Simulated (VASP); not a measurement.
```
CELL_PARAMETERS angstrom
      0.00000     2.32875     2.32875
      2.32875     0.00000     2.32875
      2.32875     2.32875     0.00000
ATOMIC_POSITIONS crystal
  Zr 0.00000 0.00000 0.00000
  N  0.50000 0.50000 0.50000
```

All values below come from PBE GGA with D4 dispersion, VASP's PBE PAW potentials (set 64) (plane waves; VASP 6.6.1). Numerical set-up: 520 eV cut-off, 14×14×14 Γ-centred mesh, first-order Methfessel-Paxton smearing of 0.10 eV, potentials Zr_sv N.

Question: Give the stress tensor in GPa (positive for a compressed cell).

Answer: 
```
-13.12    0.00    0.00
  0.00  -13.12    0.00
  0.00    0.00  -13.12
```
The pressure is its mean diagonal, -13.12 GPa.

The compound is ZrN in the rock salt structure. This cell is one point of a volume scan, at 1.06 of the reference volume. The electron count is odd and the run is not spin-polarised, which forces a metal.
